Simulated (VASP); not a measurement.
Level of theory: PBEsol GGA, VASP's PBE PAW potentials (set 64) (plane waves; VASP).

VASP input:

File KPOINTS:
```
Automatic
0
Gamma
10 10 10
0 0 0
```

File POSCAR:
```
Al3V
1
   -1.8679436512     1.8679436512     4.1207658637
    1.8679436512    -1.8679436512     4.1207658637
    1.8679436512     1.8679436512    -4.1207658637
Al V
3 1
Direct
  0.5000000000   0.5000000000   0.0000000000
  0.7500000000   0.2500000000   0.5000000000
  0.2500000000   0.7500000000   0.5000000000
  0.0000000000   0.0000000000   0.0000000000
```

**INCAR**
```
! general
SYSTEM  = Al3V
PREC    = Accurate
ENCUT   = 480
LREAL   = F
LASPH   = T

! electronic loop
EDIFF   = 1E-7
NELM    = 100
ALGO    = Normal
LMAXMIX = 4

! smearing
ISMEAR  = 1
SIGMA   = 0.1

! functional
GGA     = PS

! ions
ISIF    = 2

! output
LWAVE   = F
LCHARG  = F
```

POTCAR, in this order: Al V_sv (PBE.64 set). Program: vasp_std.

The run wrote:

File OSZICAR:
```
       N       E                     dE             d eps       ncg     rms          rms(c)
DAV:   1     0.113170409761E+03    0.11317E+03   -0.10022E+04  3180   0.129E+03
DAV:   2    -0.203275859742E+02   -0.13350E+03   -0.13241E+03  3130   0.333E+02
DAV:   3    -0.256535785852E+02   -0.53260E+01   -0.52420E+01  4229   0.584E+01
DAV:   4    -0.256961929006E+02   -0.42614E-01   -0.42603E-01  3349   0.660E+00
DAV:   5    -0.256970694820E+02   -0.87658E-03   -0.87653E-03  4386   0.974E-01    0.196E+01
DAV:   6    -0.274876409299E+02   -0.17906E+01   -0.86726E+01  4263   0.631E+01    0.198E+01
DAV:   7    -0.231953774201E+02    0.42923E+01   -0.50180E+01  4059   0.548E+01    0.639E+00
DAV:   8    -0.230353279285E+02    0.16005E+00   -0.23421E+00  3635   0.119E+01    0.684E-01
DAV:   9    -0.230324806909E+02    0.28472E-02   -0.28376E-02  3789   0.137E+00    0.398E-01
DAV:  10    -0.230312445396E+02    0.12362E-02   -0.86973E-03  3901   0.697E-01    0.860E-02
DAV:  11    -0.230311747778E+02    0.69762E-04   -0.60949E-04  3592   0.164E-01    0.273E-02
DAV:  12    -0.230311723739E+02    0.24039E-05   -0.30378E-05  3928   0.442E-02    0.164E-02
DAV:  13    -0.230311713205E+02    0.10534E-05   -0.61680E-06  3893   0.175E-02    0.528E-03
DAV:  14    -0.230311711962E+02    0.12428E-06   -0.16660E-06  3572   0.102E-02    0.184E-03
DAV:  15    -0.230311711295E+02    0.66712E-07   -0.12806E-07  1957   0.297E-03
   1 F= -.23031171E+02 E0= -.23031202E+02  d E =0.931985E-04
```

### OUTCAR
```
------------------------ aborting loop because EDIFF is reached ----------------------------------------
  FORCE on cell =-STRESS in cart. coord.  units (eV):
  Direction    XX          YY          ZZ          XY          YZ          ZX
  --------------------------------------------------------------------------------------
  Total        0.1091527      0.1091527      0.1105670      0.0000000      0.0000000      0.0000000
  in kB        3.0407408      3.0407408      3.0801407      0.0000000      0.0000000      0.0000000
  external PRESSURE =       3.0538741 kB  Pullay stress =       0.0000000 kB
  volume of cell :       57.51
      direct lattice vectors                 reciprocal lattice vectors
    -1.867943651  1.867943651  4.120765864     0.000000000  0.267674027  0.121336668
     1.867943651 -1.867943651  4.120765864     0.267674027  0.000000000  0.121336668
     1.867943651  1.867943651 -4.120765864     0.267674027  0.267674027  0.000000000
  FREE ENERGIE OF THE ION-ELECTRON SYSTEM (eV)
  ---------------------------------------------------
  free  energy   TOTEN  =       -23.0311711295 eV

  energy  without entropy=      -23.0312643280  energy(sigma->0) =      -23.03120220
```
(Selected blocks of OUTCAR.)

File OUTCAR:
```
 val. band max:        9.1680749662   @ k =  -0.4000   0.4000   0.4000

 cond. band min:       9.1767934955   @ k =  -0.1000  -0.1000   0.1000


 Fermi energy:         9.1740691322

 k-point     1 :       0.0000    0.0000    0.0000
  band No.  band energies     occupation
      1     -54.4864      2.00000
      2     -28.5379      2.00000
      3     -28.5379      2.00000
      4     -28.3438      2.00000
      5      -1.7158      2.00000
      6       6.0439      2.00000
      7       6.2111      2.00000
      8       7.1116      2.00000
      9       7.4366      2.00000
     10       7.4366      2.00000
     11       9.1664      1.12898
     12      10.5982     -0.00000
     13      10.5982     -0.00000
     14      11.0203     -0.00000
     15      12.4210      0.00000

 k-point     2 :       0.1000   -0.0000    0.0000
  band No.  band energies     occupation
      1     -54.4863      2.00000
      2     -28.5397      2.00000
      3     -28.5378      2.00000
      4     -28.3437      2.00000
      5      -1.5849      2.00000
      6       5.5084      2.00000
      7       6.6151      2.00000
      8       6.9562      2.00000
      9       7.3128      2.00000
     10       7.5109      2.00000
     11       8.8995      2.00072
     12      10.1616     -0.00000
     13      10.7477     -0.00000
     14      10.9135     -0.00000
     15      12.0260      0.00000

 k-point     3 :       0.2000   -0.0000    0.0000
  band No.  band energies     occupation
      1     -54.4861      2.00000
      2     -28.5444      2.00000
      3     -28.5375      2.00000
      4     -28.3435      2.00000
      5      -1.1956      2.00000
      6       4.8707      2.00000
      7       5.9383      2.00000
      8       6.7818      2.00000
      9       7.6917      2.00000
     10       7.7035      2.00000
     11       8.5054      2.00000
     12       9.6486     -0.00000
     13      10.5928     -0.00000
     14      11.3290      0.00000
     15      12.1702      0.00000
...
```

The structure comes from a computed database's Al3V entry (I4/mmm); how it stands against other phases isn't given here. It was relaxed first. The run is not spin-polarised, so no magnetic state was tried.
